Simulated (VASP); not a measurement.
A 71-atom supercell of AlN (wurtzite) holds Si on the Al site with a neighbouring N vacancy in charge state +0. It is relaxed twice, with the total moment held at 0 and at 2 μB. Level of theory: PBE GGA, VASP's PBE PAW potentials (set 64) (plane waves; VASP). Numerical set-up: PREC = Normal, LREAL = Auto, ISYM = 0, EDIFF = 1E-5, 400 eV cut-off, 1×1×1 Γ-centred mesh, Gaussian smearing of 0.050 eV, potentials Al N Si.

The supercell is sampled at Γ alone, which is coarse: total energies, pressure and levels can be off, energies of defects by several tenths of an eV.

Question: Which spin state lies lower, and by how much?

Answer: The state with 0 μB lies lower, by 0.40 eV.

The cell is a supercell with a defect, built from AlN (wurtzite).
